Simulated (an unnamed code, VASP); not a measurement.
# Cross-check of GePt between VASP and the unnamed code, part 2 of 2

Aim: how closely do two programs agree when they are given the same cell, functional and k mesh? The cell is generated by rule, not measured, and may not be a known phase. The cell is taken from a series of runs on this material, whose earlier steps may have relaxed, scaled, displaced or heated it; both programs get it as it stands.

VASP 6.6.1 and the unnamed code.

So far. Step 2 (unnamed code: single point, r2SCAN, pair 1): The run ends at a pressure of 0.79 GPa, with forces up to 0.041 eV/Å. Step 3 (VASP: single point, r2SCAN, pair 1): The run ends at a pressure of 0.87 GPa, with forces up to 0.031 eV/Å.

The structure was built from a prototype and need not be the compound's stable phase.

## Step 5: unnamed code: single point, r2SCAN, pair 2

Level of this step: the unnamed code beside VASP: Kohn-Sham DFT, plane waves, r2SCAN (unnamed code).

A single point takes one fixed geometry, so differences don't come from the geometry; what else differs is listed under the comparison.

The cell is taken from a series of runs on this material, whose earlier steps may have relaxed, scaled, displaced or heated it; both programs get it as it stands.

The input, input.yaml:

```yaml
crystal:
  lattice:
    - [-3.1569466852, 0.0, 0.0]
    - [0.0, -3.1569466852, -3.1569466852]
    - [0.0, -3.1569466852, 3.1569466852]
  atoms:
    - { symbol: Pt, position: [0.0, 0.4507234339, 0.5] }
    - { symbol: Pt, position: [0.0, 0.0492765661, 0.0] }
    - { symbol: Ge, position: [0.5, -0.0282871829, 0.5] }
    - { symbol: Ge, position: [0.5, 0.5282871829, 0.0] }
kpoints:
  mp_grid: { grid: [14, 10, 10] }
hamiltonian:
  xc: r2scan
scf:
  occupations: { method: methfessel_paxton, width: 0.2 }
output:
  forces: true
  stress: true
  eigenvalues: true
```

On the command line:

```
> dft run input.yaml --threads 4 --pin off --max-ram 7168MiB --backend cpu --events-out ev --progress --plain --runs-dir out
```

Numbers of over 12 decimals in the logs are rounded to 6 here.

Log:

```text
[...]
Crystal: 4 atoms, lattice volume = 62.926 Å³
Basis set: ecut = 500 eV, 1583 PW (Γ), exchange–correlation on 96×144×144 points (64 copies of the dense FFT grid, shifted against one another)
Bands: 39, of which v1, the nominal top of the filled ones, is band 32 counted from 1 (31 counted from 0)
Symmetry: 8 space group operations
[...]
k-points: 288 of 1400
[...]
k-point 0: bands = [... 28 lower, 15.8953, 16.1643, 16.2224, 18.0316, 18.6749, 20.0649, 20.9734, 21.0441, ... 3 higher]
  k-point 1: bands = [... 28 lower, 15.8066, 15.9418, 16.3396, 18.1254, 18.8907, 20.2787, 20.6048, 20.9669, ... 3 higher]
  k-point 2: bands = [... 28 lower, 15.6156, 15.6161, 16.4883, 18.1092, 19.3871, 19.9832, 20.8463, 21.2720, ... 3 higher]
  k-point 287: bands = [... 28 lower, 15.2161, 15.2161, 16.8762, 16.8762, 18.1203, 18.1203, 19.3147, 19.3147, ... 3 higher]
[key lines of the parts left out:]
SCF converged after 8 iterations
Free energy (F): -33679.475057 eV
Fermi energy:    18.127833 eV
P = ⅓ Tr σ = 2.0738 GPa (20.738 kbar)
```

Elapsed: 41 s, on 4 threads of Arm Neoverse N1, shared host; peak memory 0.96 GiB.

The run ends at a pressure of 2.07 GPa, with forces up to 0.23 eV/Å.

## Step 6: VASP: single point, r2SCAN, pair 2

The same cell, functional, mesh and smearing now go to VASP, with its own data sets.

The input, INCAR:

```
SYSTEM = GePt
PREC = Accurate
ENCUT = 550
EDIFF = 1E-06
NELM = 120
ISMEAR = 1
SIGMA = 0.2
LREAL = .FALSE.
ALGO = Normal
METAGGA = R2SCAN
LASPH = .TRUE.
NBANDS = 30
LORBIT = 11
LWAVE = .FALSE.
LCHARG = .FALSE.
ISIF = 2
GGA_COMPAT = .FALSE.
LMIXTAU = .TRUE.
KPAR = 2
```

The input, POSCAR:

```
GePt
1.0
   -3.1569466852      0.0000000000      0.0000000000
    0.0000000000     -3.1569466852     -3.1569466852
    0.0000000000     -3.1569466852      3.1569466852
Pt Ge
2 2
Direct
    0.0000000000      0.4507234339      0.5000000000
    0.0000000000      0.0492765661      0.0000000000
    0.5000000000      0.9717128171      0.5000000000
    0.5000000000      0.5282871829      0.0000000000
```

The input, KPOINTS:

```
Automatic mesh
0
Gamma
14 10 10
0 0 0
```

Potentials, in the order of the species: Pt and Ge_d (PBE family, release 64).

On the command line:

```
> mpirun -np 2 vasp_std
```

Log:

```text
[banner, memory and clock lines left out]
running    2 mpi-ranks, on    1 nodes
[...]
[... a notice as in an earlier step ...]

 LDA part: xc-table for (None), standard interpolation
 POSCAR, INCAR and KPOINTS ok, starting setup
[...]
entering main loop
       N       E                     dE             d eps       ncg     rms          rms(c)
DAV:   1     0.360180662397E+03    0.36018E+03   -0.24185E+04 22042   0.434E+03
DAV:   2    -0.687982623275E+02   -0.42898E+03   -0.40903E+03 17328   0.940E+02
DAV:   3    -0.137114309500E+03   -0.68316E+02   -0.65283E+02 19344   0.193E+02
DAV:   4    -0.140230960651E+03   -0.31167E+01   -0.30682E+01 20114   0.461E+01
[...]
DAV:  15    -0.130866244821E+03   -0.14342E-05   -0.12512E-05 16052   0.210E-02    0.312E-03
DAV:  16    -0.130866246191E+03   -0.13707E-05   -0.42915E-06 16262   0.132E-02    0.162E-03
DAV:  17    -0.130866246800E+03   -0.60823E-06   -0.25389E-07  9060   0.344E-03
   1 F= -.13086625E+03 E0= -.13086703E+03  d E =0.234605E-02
```

Parts of OUTCAR (step 6):

```text
  Total       -0.1510724      1.3661233      1.3661233      0.0000000     -0.3256167      0.0000000
  in kB       -3.8464853     34.7831355     34.7831355      0.0000000     -8.2905910      0.0000000
  external PRESSURE =      21.9065953 kB  Pullay stress =       0.0000000 kB

 POSITION                                       TOTAL-FORCE (eV/Angst)
 -----------------------------------------------------------------------------------
      0.00000     -3.00138      0.15556         0.000000     -0.177851     -0.177851
      0.00000     -0.15556     -0.15556         0.000000      0.177851      0.177851
     -1.57847     -4.64612     -1.48917         0.000000     -0.020512     -0.020512
     -1.57847     -1.66777     -1.66777         0.000000      0.020512      0.020512
 -----------------------------------------------------------------------------------
    total drift:                               -0.000000     -0.000000     -0.000000

  FREE ENERGIE OF THE ION-ELECTRON SYSTEM (eV)
  ---------------------------------------------------
  free  energy   TOTEN  =      -130.8662467996 eV

  energy  without entropy=     -130.8685928476  energy(sigma->0) =     -130.86702882

[... 2 parts as in an earlier step ...]

[... 1 further part left out ...]
[key lines of the parts left out:]
E-fermi :   9.7256
```

The run ends at a pressure of 2.19 GPa, with forces up to 0.25 eV/Å.

## Step 7: Comparison

What differs besides the data sets and the points named for the pairs above, as far as they apply: the data sets hold 64 valence electrons in the unnamed code (on its default PAW (the set named soft_2) files) and 48 in VASP. Total energies have different zeros and are not compared.

The two programs side by side:

```
      quantity  unnamed  VASP  difference
pressure (GPa)    2.07  2.19       -0.12
```

Forces (eV/Å; atoms numbered as in POSCAR):

```
atom        unnamed x, y, z           VASP x, y, z
 Pt1  0.000, -0.165, -0.165  0.000, -0.178, -0.178
 Pt2    0.000, 0.165, 0.165    0.000, 0.178, 0.178
 Ge3  0.000, -0.030, -0.030  0.000, -0.021, -0.021
 Ge4    0.000, 0.030, 0.030    0.000, 0.021, 0.021
```

The forces differ by 9.2 meV/Å r.m.s., which is 8.9 % of the r.m.s. force of 0.103 eV/Å (both taken over all components).

## Step 8: Summary of results

```
difference in pressure (single point, r2SCAN, pair 1)  : -0.084 GPa
r.m.s. force difference (single point, r2SCAN, pair 2) : 9.2 meV/Å
```

**Reading.** The r.m.s. force difference is 9.2 meV/Å (single point, r2SCAN, pair 2), within the 12 meV/Å picked in this series as the mark of a large difference. The data sets hold unlike numbers of valence electrons (64 in the unnamed code and 48 in VASP), so part of the differences may come from the potentials. Such differences can come from data sets, numerical settings and the points named under the comparisons, not from the functional's error against experiment.

[Lines on the potential files, build, host, timing and source positions are cut from VASP's logs without a mark.]

[Logs are printed without paths, hosts, clocks, repeated set-up lines and the standing remarks that a program may print on its own settings, such as how far it seeks lower states.]

[Hosts, paths, dates, database ids (printed as entryN), source tags and the programs' standing remarks are cut or masked in the printed files.]

[VASP runs that did not converge can be left out without a line of their own.]
